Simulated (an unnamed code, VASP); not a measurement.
# Si32HO63 (H_O): VASP beside the unnamed code, part 2 of 2

Wanted: the spread between two codes on one cell, functional and k mesh. Of the first pair: The structure shown is the start of the unnamed-code relaxation below; VASP solves that cell, so the two are compared at the walk's first step.

VASP 6.6.1 and the unnamed code.

So far. Step 3 (VASP: single point, r2SCAN, start cell, pair 1): The run ends at a pressure of -1.36 GPa, with forces up to 4.6 eV/Å.

### 6. VASP: single point, r2SCAN, relaxed atoms in a fixed cell, pair 2

Level of this step: r2SCAN; plane waves and PAW (Si, O, H) (VASP).

The same cell, functional and mesh now go to VASP, with its own data sets.

INCAR

```
SYSTEM = Si32HO63
PREC = Accurate
ENCUT = 580
EDIFF = 1E-06
NELM = 120
ISMEAR = 0
SIGMA = 0.01
LREAL = Auto
ALGO = Normal
METAGGA = R2SCAN
LASPH = .TRUE.
NELECT = 506
NBANDS = 320
LORBIT = 11
LWAVE = .FALSE.
LCHARG = .FALSE.
ISIF = 2
ISYM = 0
GGA_COMPAT = .FALSE.
EFERMI = MIDGAP
LMIXTAU = .TRUE.
NCORE = 2
```

POSCAR

```
Si32HO63
1.0
    0.0000000000      8.3695907200      5.3368095000
    8.3695907200      0.0000000000      5.3368095000
    8.3695907200      8.3695907200      0.0000000000
Si O H
32 63 1
Direct
    0.0007379867      0.0013749552      0.9988801481
    0.2482533665      0.2559593599      0.2478201199
[... 1 atom line left out ...]
    0.3741513540      0.3758758086      0.3750929043
[... 1 atom line left out ...]
    0.2491280575      0.2497724243      0.7504687038
[... 1 atom line left out ...]
    0.3741170869      0.3758453586      0.8747875695
[... 1 atom line left out ...]
    0.2504839557      0.7510420552      0.2477105016
[... 1 atom line left out ...]
    0.3571042226      0.8934361304      0.3746478779
[... 1 atom line left out ...]
    0.2505682876      0.7510676199      0.7505091636
    0.1269505321      0.6244928843      0.6241984863
[... 1 atom line left out ...]
    0.4994617449      0.9999699937      0.9987917511
[... 1 atom line left out ...]
    0.6260261863      0.1235869586      0.1251164528
    0.8765440181      0.3739683618      0.3746662343
    0.4994855921      0.0000453188      0.5016005018
[... 4 atom lines left out ...]
    0.7587427194      0.7473374232      0.2468952431
    0.6251182024      0.6253778153      0.1245648649
    0.8746436009      0.8763745146      0.3742306865
    0.5031782770      0.4917373413      0.5024641391
[... 1 atom line left out ...]
    0.6251430082      0.6254071684      0.6247636782
    0.8746829064      0.8763993919      0.8745402713
[... 6 atom lines left out ...]
    0.2160671242      0.0344497275      0.3746675986
[... 6 atom lines left out ...]
    0.2808154075      0.4729626966      0.6229873120
[... 1 atom line left out ...]
    0.4718591042      0.2757605211      0.6260807334
[... 1 atom line left out ...]
    0.2554148154      0.7521711591      0.4006940011
[... 3 atom lines left out ...]
    0.2777456995      0.9727411146      0.1250347978
    0.2222973487      0.5297117818      0.3746969070
    0.4719779549      0.7784738489      0.1240271971
[... 3 atom lines left out ...]
    0.2558366015      0.7519134563      0.5915715941
[... 1 atom line left out ...]
    0.2777736626      0.9727700156      0.6242906993
    0.2222704761      0.5297356695      0.8731328921
    0.4720452142      0.7785419627      0.6253088248
    0.4985743434      0.9947518750      0.1577207394
[... 1 atom line left out ...]
    0.4983405894      0.9951370329      0.3486191336
[... 2 atom lines left out ...]
    0.7778485614      0.4726600388      0.1247313649
    0.7208127816      0.0282435952      0.3746108335
[... 6 atom lines left out ...]
    0.7778617112      0.4726693838      0.6245990610
    0.7207941820      0.0282641398      0.8761893121
[... 1 atom line left out ...]
    0.5000420202      0.5000286491      0.1538585099
    0.7472397896      0.7500015875      0.4022133288
    0.5005146683      0.5032818628      0.3471153582
    0.7473280883      0.7498771213      0.1005260797
    0.7775354861      0.9697093738      0.1263435981
    0.7223324368      0.5281813017      0.3746675091
    0.9747363902      0.7786502029      0.1232678574
    0.5006461461      0.5031860301      0.6488090316
[... 1 atom line left out ...]
    0.4999980115      0.5000728971      0.8458804832
[... 5 atom lines left out ...]
    0.5382722962      0.7122379343      0.3746378526
```

KPOINTS

```
Points of the shifted mesh
1
Reciprocal
 0.2500000000  0.2500000000  0.2500000000 1
```

Potentials, in the order of the species: Si, O and H (PBE family, release 64).

Started as:

```console
> mpirun -np 8 vasp_std
```

The program printed:

```text
[banner, memory and clock lines left out]
running    8 mpi-ranks, on    1 nodes
[...]
[... a notice as in an earlier step ...]

 LDA part: xc-table for (None), standard interpolation
 POSCAR, INCAR and KPOINTS ok, starting setup
[...]
entering main loop
       N       E                     dE             d eps       ncg     rms          rms(c)
DAV:   1     0.276967722281E+04    0.27697E+04   -0.31129E+05   640   0.174E+03
DAV:   2    -0.971331501773E+03   -0.37410E+04   -0.36573E+04   752   0.372E+02
DAV:   3    -0.116186279961E+04   -0.19053E+03   -0.18938E+03   776   0.848E+01
DAV:   4    -0.116417381997E+04   -0.23110E+01   -0.23013E+01   768   0.102E+01
DAV:   5    -0.116420750207E+04   -0.33682E-01   -0.33622E-01   760   0.114E+00BRMIX: very serious problems
 the old and the new charge density differ
 old charge density:   507.00000 new  506.00000
    0.712E+01
DAV:   6    -0.101251871061E+04    0.15169E+03   -0.18711E+02   728   0.227E+01    0.383E+01
DAV:   7    -0.939083276044E+03    0.73435E+02   -0.26059E+01   712   0.127E+01    0.137E+01
DAV:   8    -0.983955972506E+03   -0.44873E+02   -0.23176E+01   704   0.962E+00    0.766E+00
DAV:   9    -0.936567958013E+03    0.47388E+02   -0.15022E+01   688   0.765E+00    0.242E+00
[...]
DAV:  21    -0.942564289960E+03    0.25131E-05   -0.11602E-06   456   0.360E-03    0.107E-03
DAV:  22    -0.942564292191E+03   -0.22306E-05   -0.42526E-07   384   0.190E-03    0.479E-04
DAV:  23    -0.942564293005E+03   -0.81384E-06   -0.29827E-07   368   0.190E-03
   1 F= -.94256429E+03 E0= -.94256429E+03  d E =0.000000E+00
```

Hardware: 8 MPI ranks of Intel Xeon 6975P-C (Granite Rapids), shared host.

From OUTCAR (step 6):

```text
  Total      -12.0828949    -12.0901325    -12.6269711     -6.3474033     -0.1032480     -0.0960646
  in kB      -25.8917521    -25.9072613    -27.0576222    -13.6014917     -0.2212443     -0.2058514
  external PRESSURE =     -26.2855452 kB  Pullay stress =       0.0000000 kB

 POSITION                                       TOTAL-FORCE (eV/Angst)
 -----------------------------------------------------------------------------------
      8.37173      8.36639      0.01128        -0.006351      0.004898     -0.007426
      4.21643      4.15193      2.69089        -0.002915      0.000034     -0.022905
      2.10140      2.08059      1.33686        -0.001883      0.004547      0.000533
      6.28530      6.27087      4.00275         0.000770      0.002949      0.004522
      4.21634     12.52160      5.31987        -0.001643      0.002051      0.024721
      8.37161      8.36622      2.66254        -0.006745      0.005243      0.008016
      6.28770      6.26698      1.33705        -0.003064      0.000306      0.001450
     10.46729     10.45282      4.00241        -0.003299      0.000838      0.005088
     12.55529     16.73167      8.00993         0.000790      0.002682     -0.002173
      8.35915      4.16968      5.34495        -0.004531     -0.001422     -0.003600
      6.27239      2.09571      4.01016         0.003362     -0.002874      0.004506
     10.61334      6.12447      6.67390        -0.002915     -0.000277     -0.001767
      8.37532     12.55193      8.00999        -0.002438      0.001319     -0.000689
     12.56758      8.37861      5.34554         0.002008      0.005066     -0.007102
[...]
-----------------------------------------------------------------------------------
    total drift:                               -0.010808      0.005627     -0.017511

  FREE ENERGIE OF THE ION-ELECTRON SYSTEM (eV)
  ---------------------------------------------------
  free  energy   TOTEN  =      -942.5642930047 eV

  energy  without entropy=     -942.5642930047  energy(sigma->0) =     -942.56429300

[... 1 part as in an earlier step ...]

[... 2 further parts left out ...]
[key lines of the parts left out:]
E-fermi :  10.4035
```

The run ends at a pressure of -2.63 GPa, with forces up to 0.042 eV/Å.

### 7. Comparison

Both answers:

| quantity | unnamed code | VASP | difference |
| --- | --- | --- | --- |
| gap on the k mesh (eV) | 5.653 | 5.613 | +0.039 |

The largest component of a force difference here is 36 meV/Å. A gap on the mesh is an upper bound, since the band edges may lie between its points. The cell carries a charge of +1 e against a uniform background, so its pressure also hangs on how the neutralising background is counted, and in a defect's cell a gap may be the spacing between its levels.

### 8. Outcome

* r.m.s. force difference (single point, r2SCAN, start cell, pair 1): 1.7 % of the r.m.s. force
* r.m.s. force difference (single point, r2SCAN, relaxed atoms in a fixed cell, pair 2): 12 meV/Å

What this shows: The r.m.s. force difference is 12 meV/Å (single point, r2SCAN, relaxed atoms in a fixed cell, pair 2), at about the 12 meV/Å picked in this series as the mark of a large difference. What causes the difference of the single point, r2SCAN, relaxed atoms in a fixed cell, pair 2 pair stays open here. How closely two codes agree says nothing of how well the functional describes the real material.

[Lines on the potential files, build, host, timing and source positions are cut from VASP's logs without a mark.]

[Logs are printed without paths, hosts, clocks, repeated set-up lines and the standing remarks that a program may print on its own settings, such as how far it seeks lower states.]

[Hosts, paths, dates, database ids (printed as entryN), source tags and the programs' standing remarks are cut or masked in the printed files.]

[VASP runs that did not converge can be left out without a line of their own.]
